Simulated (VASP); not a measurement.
Consider the following.

```
CELL_PARAMETERS angstrom
      4.32860     0.00000     0.00000
     -2.16430     3.74868     0.00000
      0.00000     0.00000     5.96691
ATOMIC_POSITIONS crystal
  Te 0.28096 0.00000 0.16667
  Te 0.00000 0.28096 0.83333
  Te 0.71904 0.71904 0.50000
```

Computed with PBEsol GGA, VASP's PBE PAW potentials (set 64) (plane waves; VASP 6.6.1). Numerical set-up: 530 eV cut-off, 5×5×4 Γ-centred mesh, Gaussian smearing of 0.050 eV, potentials Te.

Finite-difference elastic constants of metals are sensitive to mesh and smearing; shear constants can be off by tens of GPa.

Problem. Give the elastic stiffness tensor with the ions relaxed (GPa, in the frame of the cell).

Solution. 
```
       xx    yy    zz     yz     xz     xy
--  -----  ----  ----  -----  -----  -----
xx   51.1  13.8  33.6  -17.8    0.0    0.0
yy   13.8  51.1  33.6   17.8    0.0    0.0
zz   33.6  33.6  88.5    0.0    0.0    0.0
yz  -17.8  17.8   0.0   44.8    0.0    0.0
xz    0.0   0.0   0.0    0.0   44.8  -17.8
xy    0.0   0.0   0.0    0.0  -17.8   18.6
```

Problem. What does the run give for the Hill bulk modulus, Hill shear modulus, Young's modulus, Poisson's ratio?

Solution. 
- Hill bulk modulus: 35.8 GPa
- Hill shear modulus: 22.5 GPa
- Young's modulus: 55.7 GPa
- Poisson's ratio: 0.241

The structure comes from a measured Te entry (P3_221) of the Crystallography Open Database, whose conditions weren't checked. It was relaxed first.
